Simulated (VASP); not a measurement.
Method: PBEsol GGA, VASP's PBE PAW potentials (set 64) (plane waves; VASP).

The input files of a VASP run:

**INCAR**
```
# general
SYSTEM   =  NbC
PREC     =  Accurate
ENCUT    =  530
LREAL    =  F
LASPH    =  T

# electronic loop
EDIFF    =  1E-6
NELM     =  100
ALGO     =  Normal
LMAXMIX  =  4

# smearing
ISMEAR   =  1
SIGMA    =  0.1

# functional
GGA      =  PS

# ions
IBRION   =  2
NSW      =  60
ISIF     =  3
EDIFFG   =  -0.01

# output
LWAVE    =  F
LCHARG   =  F
```

**POSCAR**
```
NbC
1
    0.0000000000     2.2350000000     2.2350000000
    2.2350000000     0.0000000000     2.2350000000
    2.2350000000     2.2350000000     0.0000000000
Nb C
1 1
Direct
  0.0000000000   0.0000000000   0.0000000000
  0.5000000000   0.5000000000   0.5000000000
```

File KPOINTS:
```
K-points
0
G
  13 13 13
```

POTCAR, in this order: Nb_sv C (PBE.64 set). Program: vasp_std.

Question: Predict the energy per atom (σ→0), volume per atom, band gap (on the k-mesh).

Answer: 
```json
{
  "energy per atom (σ→0)": "-10.930 eV/atom",
  "band gap (on the k-mesh)": "none (metal, semimetal or under 0.01 eV)",
  "volume_per_atom": "11.00 Å³/atom"
}
```

File OSZICAR:
```
...
DAV:   4    -0.218575942186E+02   -0.11372E-02   -0.12489E-02  3504   0.978E-01    0.280E-01
DAV:   5    -0.218591475197E+02   -0.15533E-02   -0.14195E-03  3724   0.299E-01    0.143E-01
DAV:   6    -0.218599109424E+02   -0.76342E-03   -0.22909E-03  3752   0.405E-01    0.209E-02
DAV:   7    -0.218599063847E+02    0.45577E-05   -0.76040E-05  2388   0.778E-02    0.136E-02
DAV:   8    -0.218599042921E+02    0.20927E-05   -0.14272E-05  3488   0.419E-02    0.116E-02
DAV:   9    -0.218599060065E+02   -0.17145E-05   -0.14370E-06  1520   0.174E-02    0.110E-03
DAV:  10    -0.218599060518E+02   -0.45288E-07   -0.17437E-07  1184   0.655E-03
   3 F= -.21859906E+02 E0= -.21860096E+02  d E =-.482449E-02
```

The compound is NbC in the rock salt structure. This run relaxes it. Symmetry was kept, so distortions that lower it aren't found. The electron count is odd and the run is not spin-polarised, which forces a metal.
